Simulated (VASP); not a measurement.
Computed with PBE GGA, VASP's PBE PAW potentials (set 64) (plane waves; VASP 6.6.1).

A VASP calculation is set up with these files.

POSCAR:
```
BN
1
    0.0000000000     1.8365719196     1.8365719196
    1.8365719196     0.0000000000     1.8365719196
    1.8365719196     1.8365719196     0.0000000000
B N
1 1
Direct
  0.0000000000   0.0000000000   0.0000000000
  0.2500000000   0.2500000000   0.2500000000
```

KPOINTS:
```
Automatic
0
Gamma
  12 12 12
```

INCAR:
```
SYSTEM = BN
PREC = Accurate; ENCUT = 520; LREAL = F
LASPH = T
EDIFF = 1E-8; NELM = 100; ALGO = Normal
ISMEAR = 0; SIGMA = 0.01
GGA = PE
LWAVE = F; LCHARG = F
LEPSILON = T
```

POTCAR, in this order: B N (PBE.64 set). Program: vasp_std.

The resulting files:

OUTCAR:
```


 HEAD OF MICROSCOPIC STATIC DIELECTRIC TENSOR (INDEPENDENT PARTICLE, excluding Hartree and local field effects)
 ------------------------------------------------------
           4.753210     0.000000    -0.000000
           0.000000     4.753210     0.000000
           0.000000     0.000000     4.753210
 ------------------------------------------------------

 MACROSCOPIC STATIC DIELECTRIC TENSOR (including local field effects in DFT)
 ------------------------------------------------------
           4.658199     0.000000     0.000000
          -0.000000     4.658199    -0.000000
          -0.000000     0.000000     4.658199
 ------------------------------------------------------

 PIEZOELECTRIC TENSOR (including local field effects)  for field in x, y, z        (e  Angst)
          XX          YY          ZZ          XY          YZ          ZX
  --------------------------------------------------------------------------------
  x     0.00000    -0.00000    -0.00000     0.00000    -0.80274     0.00000
  y     0.00000    -0.00000     0.00000     0.00000     0.00000    -0.80274
  z     0.00000     0.00000     0.00000    -0.80274     0.00000     0.00000

 PIEZOELECTRIC TENSOR (including local field effects)  for field in x, y, z        (C/m^2)
          XX          YY          ZZ          XY          YZ          ZX
  --------------------------------------------------------------------------------
  x     0.00000    -0.00000    -0.00000     0.00000    -1.03808     0.00000
  y     0.00000    -0.00000     0.00000     0.00000     0.00000    -1.03808
  z     0.00000     0.00000     0.00000    -1.03808     0.00000     0.00000

 BORN EFFECTIVE CHARGES (including local field effects) (in |e|, cummulative output)
 ---------------------------------------------------------------------------------
 ion    1
    1     1.92980     0.00000    -0.00000
    2     0.00000     1.92980     0.00000
    3    -0.00000     0.00000     1.92980
 ion    2
    1    -1.92980     0.00000     0.00000
    2     0.00000    -1.92980    -0.00000
    3     0.00000    -0.00000    -1.92980
```
(Selected blocks of OUTCAR.)

File OUTCAR:
```
 val. band max:        6.8248290349   @ k =   0.0000   0.0000   0.0000

 cond. band min:      11.2317808835   @ k =   0.5000   0.5000   0.0000


 Fermi energy:         6.9429075477

 k-point     1 :       0.0000    0.0000    0.0000
  band No.  band energies     occupation
      1     -12.8718      2.00000
      2       6.8248      2.00000
      3       6.8248      2.00000
      4       6.8248      2.00000
      5      15.4170      0.00000
      6      15.4170      0.00000
      7      15.4170      0.00000
      8      16.4065      0.00000

 k-point     2 :       0.0833    0.0000    0.0000
  band No.  band energies     occupation
      1     -12.7093      2.00000
      2       5.9398      2.00000
      3       6.6535      2.00000
      4       6.6535      2.00000
      5      15.5460      0.00000
      6      15.6768      0.00000
      7      15.6768      0.00000
      8      17.0220      0.00000

 k-point     3 :       0.1667    0.0000    0.0000
  band No.  band energies     occupation
      1     -12.2284      2.00000
      2       3.9092      2.00000
      3       6.2354      2.00000
      4       6.2354      2.00000
      5      15.7491      0.00000
      6      16.2834      0.00000
      7      16.2834      0.00000
      8      18.4029      0.00000

 k-point     4 :       0.2500    0.0000    0.0000
  band No.  band energies     occupation
      1     -11.4536      2.00000
      2       1.5312      2.00000
      3       5.7509      2.00000
      4       5.7509      2.00000
      5      15.9703      0.00000
      6      16.8723      0.00000
      7      16.8723      0.00000
      8      19.7741      0.00000

 k-point     5 :       0.3333    0.0000    0.0000
  band No.  band energies     occupation
      1     -10.4503      2.00000
      2      -0.7630      2.00000
      3       5.3365      2.00000
      4       5.3365      2.00000
      5      16.1707      0.00000
      6      17.1892      0.00000
      7      17.1892      0.00000
...
```

The compound is BN in the zinc blende structure. This cell is one point of a volume scan, at 1.04 of the reference volume.
